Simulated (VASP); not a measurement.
# WSeS in VASP: single point with PBEsol+D3(BJ)

Aim: the single point of WSeS with PBEsol+D3(BJ).

All numbers are computed with VASP 6.6.1; they aren't measurements. Logs are shortened: lines on timing, memory, paths and dates and some standing lists are left out, and cuts for length are marked.

## 1. The cell of the first run

The cell holds a sheet with vacuum, 3 atoms: a = 3.181 Å, b = 3.181 Å, c = 30.200 Å, α = 90.00°, β = 90.00°, γ = 120.00°.

## 2. Single point, PBEsol+D3(BJ)

File INCAR:

```
SYSTEM = WSeS
  PREC = Accurate
  ENCUT = 400
  EDIFF = 1E-6
  ISMEAR = 0
  SIGMA = 0.03
  LREAL = .FALSE.
  LASPH = .TRUE.
  NELM = 120
  ALGO = Normal
  ISIF = 2
  LWAVE = .FALSE.
  LCHARG = .TRUE.
  LDIPOL = .TRUE.
  IDIPOL = 3
  DIPOL = 0.5 0.5 0.284
  GGA = PS
  IVDW = 12
  LELF = .TRUE.
  LVHAR = .TRUE.
  LVACPOTAV = .TRUE.
  NBANDS = 20
  GGA_COMPAT = .FALSE.
  NELMDL = -8
```

File KPOINTS:

```
regular mesh
0
G
  12 12 1
  0 0 0
```

File POSCAR:

```
WSeS
1.0
    3.1813367417      0.0000000000      0.0000000000
   -1.5906683709      2.7551184363      0.0000000000
    0.0000000000      0.0000000000     30.1999999990
S W Se
1 1 1
Direct
    0.6666666667      0.3333333333      0.2310899047
    0.3333333333      0.6666666667      0.2820894460
    0.6666666667      0.3333333333      0.3388074042
```

Potentials or basis: VASP PAW PBE potentials, release 64 (S, W_sv, Se).

Launch:

```
> cat potpaw_PBE.64/S/POTCAR potpaw_PBE.64/W_sv/POTCAR potpaw_PBE.64/Se/POTCAR > POTCAR
> mpirun -np 1 vasp_std > vasp.out
```

OUTCAR:

```text
SYSTEM = WSeS
   PREC = Accurate
   ENCUT = 400
   EDIFF = 1E-6
   ISMEAR = 0
   LREAL = .FALSE.
   LASPH = .TRUE.
   NELM = 120
   ISIF = 2
   GGA = PS
   IVDW = 12
   NELMDL = -8
 IVDW          = 12

 ion  position               nearest neighbor table
   1  0.667  0.333  0.231-   2 2.40   2 2.40   2 2.40
   2  0.333  0.667  0.282-   1 2.40   1 2.40   1 2.40   3 2.51   3 2.51   3 2.51
   3  0.667  0.333  0.339-   2 2.51   2 2.51   2 2.51

  LATTYP: Found a hexagonal cell.
 ALAT       =     3.1813367417
 C/A-ratio  =     9.4928649341

  Lattice vectors:

 A1 = (   3.1813367417,   0.0000000000,   0.0000000000)
 A2 = (  -1.5906683709,   2.7551184363,   0.0000000000)
 A3 = (   0.0000000000,   0.0000000000,  30.1999999990)

Analysis of symmetry for initial positions (statically):
=====================================================================
 Subroutine PRICEL returns:
 Original cell was already a primitive cell.

 Routine SETGRP: Setting up the symmetry group for a
 hexagonal supercell.

 Subroutine GETGRP returns: Found  6 space group operations
 (whereof  6 operations were pure point group operations)
 out of a pool of 24 trial point group operations.

The static configuration has the point symmetry C_3v.

Analysis of symmetry for dynamics (positions and initial velocities):
=====================================================================
 Subroutine PRICEL returns:
 Original cell was already a primitive cell.

 Routine SETGRP: Setting up the symmetry group for a
 hexagonal supercell.

 Subroutine GETGRP returns: Found  6 space group operations
 (whereof  6 operations were pure point group operations)
 out of a pool of 24 trial point group operations.

The dynamic configuration has the point symmetry C_3v.

 Subroutine INISYM returns: Found  6 space group operations
 (whereof  6 operations are pure point group operations),
 and found     1 'primitive' translations

----------------------------------------------------------------------------------------

                                     Primitive cell

  volume of cell :     264.7018

  direct lattice vectors                    reciprocal lattice vectors
     3.181336742  0.000000000  0.000000000     0.314333276  0.181480402  0.000000000
    -1.590668371  2.755118436  0.000000000     0.000000000  0.362960803  0.000000000
     0.000000000  0.000000000 30.199999999     0.000000000  0.000000000  0.033112583

  length of vectors
     3.181336742  3.181336742 30.199999999     0.362960803  0.362960803  0.033112583
[... 79 lines left out ...]
   EDIFFG = 0.1E-04   stopping-criterion for IOM
   NSW    =      0    number of steps for IOM
   IBRION =     -1    ionic relax: 0-MD 1-quasi-New 2-CG
   NFREE  =      0    steps in history (QN), initial steepest desc. (CG)
   ISIF   =      2    stress and relaxation
   ISYM   =      2    0-nonsym 1-usesym 2-fastsym
   POTIM  = 0.5000    time-step for ionic-motion
   TEBEG  =    0.0;   TEEND  =   0.0 temperature during run
   PSTRESS=    0.0 pullay stress
   NELECT =      26.0000    total number of electrons
   NUPDOWN=      -1.0000    fix difference up-down
   EMIN   =  10.00;   EMAX   =-10.00  energy-range for DOS
   EFERMI =   0.00;   METHOD = LEGACY
   ISMEAR =     0;   SIGMA  =   0.03  broadening in eV -4-tet -1-fermi 0-gaus
   EFERMI_NEDOS =   21; number of points for ismear=-14 and -15
   IALGO  =     38    algorithm
   IMIX   =      4    mixing-type and parameters
     AMIX     =   0.40;   BMIX     =  1.00
     AMIX_MAG =   1.60;   BMIX_MAG =  1.00
  volume/ion in A,a.u.               =      88.23       595.43
  Fermi-wavevector in a.u.,A,eV,Ry     =   0.755348  1.427400  7.762809  0.570550
  Thomas-Fermi vector in A             =   1.853222
   LORBIT       =      0    0 simple, 1 ext, 2 COOP (PROOUT), +10 PAW based schemes
   GGA     = PS    functional components
   LHFCALC =     F    Hartree Fock is set to
   AEXX    =    0.0000 exact exchange contribution
   IVDW    =    12    specifies the selected vdW correction
   LEPSILON=     F    determine dielectric tensor
   LRPA    =     F    only Hartree local field effects (RPA)
 non-spin polarized calculation
 Gauss-broadening in eV      SIGMA  =   0.03
  energy-cutoff  :      400.00
  volume of cell :      264.70
 maximum number of plane-waves:      4847
 NGX is ok and might be reduce to    24
   NGX = 11   NGY = 11   NGZ = 99

 number of electron      25.9999998 magnetization

 dipolmoment           0.000000      0.000000     -0.033140 electrons x Angstroem

 Free energy of the ion-electron system (eV)
  ---------------------------------------------------
  ext. energy  EPLUGINS =         0.00000000
  ---------------------------------------------------
  free energy    TOTEN  =       -24.20524882 eV

  energy without entropy =      -24.20524882  energy(sigma->0) =      -24.20524882

 E-fermi :  -2.6004     XC(G=0):  -2.6780

 val. band max:       -2.9151847208   @ k =   0.3333   0.3333   0.0000
 cond. band min:      -1.1199502638   @ k =   0.1667   0.1667   0.0000
 fundamental gap:      1.7952344570
 Fermi energy:        -2.6003628894

 k-point     1 :       0.0000    0.0000    0.0000
  band No.  band energies     occupation
      1     -76.7747      2.00000
      2     -41.0698      2.00000
      3     -40.8661      2.00000
      4     -40.8661      2.00000
      5     -17.9281      2.00000
      6     -16.3499      2.00000
[... 426 lines left out ...]
     19       4.0638      0.00000
     20       6.2640      0.00000

------------------------ aborting loop because EDIFF is reached ----------------------------------------

 Edisp (eV)   -0.81704

 E8    (eV) :    -0.5611

  FORCE on cell =-STRESS in cart. coord.  units (eV):
  Direction    XX          YY          ZZ          XY          YZ          ZX
  --------------------------------------------------------------------------------------
  -------------------------------------------------------------------------------------
  Total       0.08524     0.08524     0.12167    -0.00000     0.00000    -0.00000
  in kB       0.51595     0.51595     0.73644    -0.00000     0.00000    -0.00000
  external pressure =        0.59 kB  Pullay stress =        0.00 kB

 VOLUME and BASIS-vectors are now :
 -----------------------------------------------------------------------------
  energy-cutoff  :      400.00
  volume of cell :      264.70
      direct lattice vectors                 reciprocal lattice vectors
     3.181336742  0.000000000  0.000000000     0.314333276  0.181480402  0.000000000
    -1.590668371  2.755118436  0.000000000     0.000000000  0.362960803  0.000000000
     0.000000000  0.000000000 30.199999999     0.000000000  0.000000000  0.033112583

 POSITION                                       TOTAL-FORCE (eV/Angst)
 -----------------------------------------------------------------------------------
      1.59067      0.91837      6.97892         0.000000      0.000000     -0.024043
     -0.00000      1.83675      8.51910         0.000000     -0.000000     -0.041443
      1.59067      0.91837     10.23198        -0.000000      0.000000      0.065486
 -----------------------------------------------------------------------------------
    total drift:                                0.000000     -0.000000     -0.000555

  FREE ENERGIE OF THE ION-ELECTRON SYSTEM (eV)
  ---------------------------------------------------
  free  energy   TOTEN  =       -25.0222883575 eV

  energy  without entropy=      -25.0222883575  energy(sigma->0) =      -25.02228836

 vacuum level on the upper side and lower side of the slab         2.162         2.846
```

OSZICAR:

```text
N       E                     dE             d eps       ncg     rms          rms(c)
DAV:   1     0.159099249955E+03    0.15910E+03   -0.11669E+04   928   0.802E+02
DAV:   2    -0.965356202220E+01   -0.16875E+03   -0.16296E+03  1060   0.204E+02
DAV:   3    -0.251380331836E+02   -0.15484E+02   -0.15414E+02  1108   0.615E+01
[... 19 lines left out ...]
DAV:  23    -0.242052354692E+02   -0.59744E-05   -0.30541E-07   816   0.206E-03    0.615E-04
DAV:  24    -0.242052423784E+02   -0.69092E-05   -0.14979E-07   724   0.109E-03    0.551E-04
DAV:  25    -0.242052455521E+02   -0.31737E-05   -0.48565E-08   672   0.581E-04    0.289E-04
DAV:  26    -0.242052481626E+02   -0.26105E-05   -0.59100E-08   708   0.559E-04    0.227E-04
DAV:  27    -0.242052488245E+02   -0.66198E-06   -0.55686E-09   580   0.235E-04
   1 F= -.25022288E+02 E0= -.25022288E+02  d E =-.350265E-51
```

stdout:

```text
POSCAR found type information on POSCAR S W Se
 POSCAR found :  3 types and       3 ions
 scaLAPACK will be used
 -----------------------------------------------------------------------------
|                                                                             |
[... 23 lines left out ...]
|     field-free region was found. Please increase the size of  your cell     |
|     in the dimension of the dipole correction to obtain accurate            |
|     workfunction values.                                                    |
|                                                                             |
 -----------------------------------------------------------------------------
```

Run time: 2.5 min. Hardware: 1 thread of Intel Xeon 8481C, shared host; peak memory 0.37 GiB.

What came out:

```yaml
Free_energy: -25.0223 eV
Largest_force: 0.065 eV/Å
Band_gap_on_the_k_mesh: 1.80 eV (least direct gap 1.94 eV)
Dispersion_energy_per_atom: -0.272 eV
```

Forces on the atoms (eV/Å):
```
S    0.000  0.000 -0.024
W    0.000  0.000 -0.041
Se   0.000  0.000  0.065
```

Caveat: the PAW data sets were made with another functional, which shifts forces and pressure a little; spin-orbit coupling is left out, which moves the levels of the heavy elements.
